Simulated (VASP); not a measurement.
Method: vdW-DF-cx, VASP's PBE PAW potentials (set 64) (plane waves; VASP 6.6.1).

VASP ran on this input.

### POSCAR
```
Ag2O
4.7214960
  1.0000000686   0.0000000000   0.0000000000
  0.0000000000   1.0000000686   0.0000000000
  0.0000000000   0.0000000000   1.0000000686
Ag O
4 2
Cartesian
  0.7500000515   0.2500000172   0.7500000515
  0.2500000172   0.7500000515   0.7500000515
  0.7500000515   0.7500000515   0.2500000172
  0.2500000172   0.2500000172   0.2500000172
  0.0000000000   0.0000000000   0.0000000000
  0.5000000343   0.5000000343   0.5000000343
```

INCAR:
```
LCHARG = .TRUE.
ALGO = Normal
NEDOS = 601   ! DOS grid
PREC = Accurate
ISIF = 2   ! forces and stress, cell fixed
EDIFF = 1E-7   ! SCF stop (eV)
AGGAC = 0.0
LUSE_VDW = .TRUE.
ENCUT = 520   ! plane-wave cut-off (eV)
LWAVE = .FALSE.
GGA = CX
ISMEAR = -5   ! tetrahedra, Bloechl
LORBIT = 11   ! lm-projected
LMAXMIX = 4
SYSTEM = Ag2O
LEFG = .TRUE.
LREAL = .FALSE.   ! projection in real space or not
LASPH = .TRUE.   ! aspherical one-centre terms
NELM = 100   ! most electronic steps
```

**KPOINTS**
```
Automatic
0
Gamma
 7 7 7
```

POTCAR, in this order: Ag O (PBE.64 set). Program: vasp_std.

Output of the run:

**OSZICAR**
```
       N       E                     dE             d eps       ncg     rms          rms(c)
DAV:   1     0.402853241298E+03    0.40285E+03   -0.29105E+04  1320   0.164E+03
DAV:   2     0.128465011909E+02   -0.39001E+03   -0.37824E+03  1451   0.363E+02
DAV:   3    -0.100544556709E+02   -0.22901E+02   -0.22668E+02  1483   0.860E+01
DAV:   4    -0.103666635828E+02   -0.31221E+00   -0.31174E+00  1427   0.108E+01
DAV:   5    -0.103696638192E+02   -0.30002E-02   -0.29995E-02  1494   0.104E+00    0.215E+01
DAV:   6    -0.666489195172E+01    0.37048E+01   -0.23981E+01  1631   0.372E+01    0.126E+01
DAV:   7    -0.640081408292E+01    0.26408E+00   -0.22310E+00  1439   0.124E+01    0.908E+00
DAV:   8    -0.650600362225E+01   -0.10519E+00   -0.15324E+00  1456   0.668E+00    0.404E+00
DAV:   9    -0.637838076502E+01    0.12762E+00   -0.38479E-01  1694   0.393E+00    0.967E-01
DAV:  10    -0.637662094617E+01    0.17598E-02   -0.41833E-02  1357   0.116E+00    0.181E-01
DAV:  11    -0.637671382917E+01   -0.92883E-04   -0.71386E-04  1592   0.157E-01    0.135E-01
DAV:  12    -0.637675007240E+01   -0.36243E-04   -0.12193E-04  1422   0.896E-02    0.495E-02
DAV:  13    -0.637672251761E+01    0.27555E-04   -0.13641E-04  1931   0.877E-02    0.110E-02
DAV:  14    -0.637672376489E+01   -0.12473E-05   -0.13039E-05  1356   0.238E-02    0.957E-03
DAV:  15    -0.637672335319E+01    0.41170E-06   -0.23536E-06  1395   0.885E-03    0.997E-04
DAV:  16    -0.637672334280E+01    0.10394E-07   -0.90119E-08   778   0.256E-03
   1 F= -.63767233E+01 E0= -.63767233E+01  d E =0.000000E+00
```

### OUTCAR
```
------------------------ aborting loop because EDIFF is reached ----------------------------------------
  FORCE on cell =-STRESS in cart. coord.  units (eV):
  Direction    XX          YY          ZZ          XY          YZ          ZX
  --------------------------------------------------------------------------------------
  Total       -0.0151157     -0.0151157     -0.0151157     -0.0000000     -0.0000000      0.0000000
  in kB       -0.2300911     -0.2300911     -0.2300911     -0.0000000     -0.0000000      0.0000000
  external PRESSURE =      -0.2300911 kB  Pullay stress =       0.0000000 kB
  volume of cell :      105.25
      direct lattice vectors                 reciprocal lattice vectors
     4.721496324  0.000000000  0.000000000     0.211797263  0.000000000  0.000000000
     0.000000000  4.721496324  0.000000000     0.000000000  0.211797263  0.000000000
     0.000000000  0.000000000  4.721496324     0.000000000  0.000000000  0.211797263
  FREE ENERGIE OF THE ION-ELECTRON SYSTEM (eV)
  ---------------------------------------------------
  free  energy   TOTEN  =        -6.3767233428 eV

  energy  without entropy=       -6.3767233428  energy(sigma->0) =       -6.37672334

 total charge

# of ion       s       p       d       tot
------------------------------------------
    1        0.399   0.250   9.183   9.831
    2        0.399   0.250   9.183   9.831
    3        0.399   0.250   9.183   9.831
    4        0.399   0.250   9.183   9.831
    5        1.541   3.402   0.000   4.943
    6        1.541   3.402   0.000   4.943
--------------------------------------------------
tot          4.677   7.804  36.731  49.213

 Electric field gradients after diagonalization (V/A^2)
 (convention: |V_zz| > |V_xx| > |V_yy|)
----------------------------------------------------------------------
 ion       V_xx      V_yy      V_zz     asymmetry (V_yy - V_xx)/ V_zz
----------------------------------------------------------------------
   1      90.326    90.326  -180.653       0.000
   2      90.326    90.326  -180.653       0.000
   3      90.326    90.326  -180.653       0.000
   4      90.326    90.326  -180.653       0.000
   5      -0.000    -0.000     0.000       0.068
   6      -0.000    -0.000     0.000       0.171
```
(Selected blocks of OUTCAR.)

**OUTCAR**
```
 val. band max:        4.5141308762   @ k =   0.0000   0.0000   0.0000

 cond. band min:       4.5582672362   @ k =   0.0000   0.0000   0.0000


 Fermi energy:         4.5446449634

 k-point     1 :       0.0000    0.0000    0.0000
  band No.  band energies     occupation
      1     -14.3064      2.00000
      2     -13.6090      2.00000
      3      -2.3716      2.00000
      4      -2.3716      2.00000
      5      -2.3716      2.00000
      6      -0.1540      2.00000
      7       0.2236      2.00000
      8       0.2236      2.00000
      9       0.4305      2.00000
     10       0.4305      2.00000
     11       0.4305      2.00000
     12       0.7868      2.00000
     13       0.7868      2.00000
     14       0.7868      2.00000
     15       1.3445      2.00000
     16       1.3445      2.00000
     17       1.5147      2.00000
     18       1.5147      2.00000
     19       1.5147      2.00000
     20       1.7151      2.00000
     21       1.7151      2.00000
     22       1.7151      2.00000
     23       1.8940      2.00000
     24       1.8940      2.00000
     25       1.8940      2.00000
     26       4.5141      2.00000
     27       4.5141      2.00000
     28       4.5141      2.00000
     29       4.5583      0.00000
     30       6.5060      0.00000
     31       6.5060      0.00000
     32      11.7582      0.00000
     33      11.7582      0.00000

 k-point     2 :       0.1429    0.0000    0.0000
  band No.  band energies     occupation
      1     -14.2738      2.00000
      2     -13.6453      2.00000
      3      -2.3024      2.00000
      4      -2.3024      2.00000
      5      -2.2747      2.00000
      6      -0.0693      2.00000
      7       0.0662      2.00000
      8       0.0984      2.00000
      9       0.0984      2.00000
     10       0.2767      2.00000
     11       0.4572      2.00000
     12       0.7219      2.00000
     13       0.8690      2.00000
     14       0.8690      2.00000
     15       1.3630      2.00000
...
```

The compound is Ag2O in the cuprite structure. It was relaxed first.
